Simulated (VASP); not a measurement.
Output of a VASP run:

OSZICAR:
```
       N       E                     dE             d eps       ncg     rms          rms(c)
DAV:   1     0.233041050195E+02    0.23304E+02   -0.33879E+03   968   0.748E+02
DAV:   2    -0.683777658385E+01   -0.30142E+02   -0.28733E+02  1256   0.974E+01
DAV:   3    -0.779007250981E+01   -0.95230E+00   -0.95230E+00  1112   0.244E+01
DAV:   4    -0.779336907417E+01   -0.32966E-02   -0.32966E-02  1504   0.167E+00
DAV:   5    -0.779337193984E+01   -0.28657E-05   -0.28657E-05  1144   0.374E-02    0.295E+00
DAV:   6    -0.752455939578E+01    0.26881E+00   -0.57295E-01  1008   0.352E+00    0.187E+00
DAV:   7    -0.748026361579E+01    0.44296E-01   -0.23588E-01  1168   0.242E+00    0.932E-01
DAV:   8    -0.747968537322E+01    0.57824E-03   -0.96479E-03  1048   0.713E-01    0.203E-01
DAV:   9    -0.747964832695E+01    0.37046E-04   -0.13392E-04  1376   0.866E-02    0.121E-01
DAV:  10    -0.747966868567E+01   -0.20359E-04   -0.17122E-04  1184   0.738E-02    0.267E-02
DAV:  11    -0.747966344625E+01    0.52394E-05   -0.22716E-05  1112   0.237E-02    0.916E-03
DAV:  12    -0.747966356110E+01   -0.11485E-06   -0.76646E-07  1328   0.616E-03    0.271E-03
DAV:  13    -0.747966352015E+01    0.40955E-07   -0.28840E-07  1080   0.276E-03
   1 F= -.74796635E+01 E0= -.74796635E+01  d E =-.440581E-11
```

**OUTCAR**
```
------------------------ aborting loop because EDIFF is reached ----------------------------------------
  FORCE on cell =-STRESS in cart. coord.  units (eV):
  Direction    XX          YY          ZZ          XY          YZ          ZX
  --------------------------------------------------------------------------------------
  Total       -0.0084315      0.2244608     -0.0084315     -0.0000000      0.0000000     -0.0000000
  in kB       -0.3241295      8.6288883     -0.3241295     -0.0000000      0.0000000     -0.0000000
  external PRESSURE =       2.6602097 kB  Pullay stress =       0.0000000 kB
  volume of cell :       41.68
      direct lattice vectors                 reciprocal lattice vectors
     0.000000000  2.751832987  2.751832987    -0.181697073  0.181697073  0.181697073
     2.751832987  0.000000000  2.751832987     0.181697073 -0.181697073  0.181697073
     2.751832987  2.751832987  0.000000000     0.181697073  0.181697073 -0.181697073
 POSITION                                       TOTAL-FORCE (eV/Angst)
 -----------------------------------------------------------------------------------
      0.00000      0.00000      0.00000         0.000000     -0.220534      0.000000
      2.75183      2.65183      2.75183         0.000000      0.220534      0.000000
 -----------------------------------------------------------------------------------
    total drift:                               -0.000000      0.000108     -0.000000
  FREE ENERGIE OF THE ION-ELECTRON SYSTEM (eV)
  ---------------------------------------------------
  free  energy   TOTEN  =        -7.4796635201 eV

  energy  without entropy=       -7.4796635201  energy(sigma->0) =       -7.47966352
```
(Selected blocks of OUTCAR.)

**POSCAR**
```
MgSe
1
    0.0000000000     2.7518329873     2.7518329873
    2.7518329873     0.0000000000     2.7518329873
    2.7518329873     2.7518329873     0.0000000000
Mg Se
1 1
Direct
  0.0000000000   0.0000000000   0.0000000000
  0.4818302927   0.5181697073   0.4818302927
```

Problem. Reconstruct the remaining input files.

Solution. This is not unique; one that fits is the input of the run itself, PBE GGA, plane waves, VASP's PBE PAW potentials (set 64).

### INCAR
```
SYSTEM  =  MgSe
PREC  =  Accurate; ENCUT  =  480; LREAL  =  .FALSE.
LASPH  =  .TRUE.
EDIFF  =  1E-7; NELM  =  100; ALGO  =  Normal
LMAXMIX  =  4
ISMEAR  =  0; SIGMA  =  0.05
GGA  =  PE
ISIF  =  2
LWAVE  =  .FALSE.; LCHARG  =  .FALSE.
```

KPOINTS:
```
Automatic mesh
0
Gamma
8 8 8
0 0 0
```

POTCAR, in this order: Mg Se (PBE.64 set). Program: vasp_std.

The compound is MgSe in the rock salt structure. This cell was strained or had an atom moved on purpose.
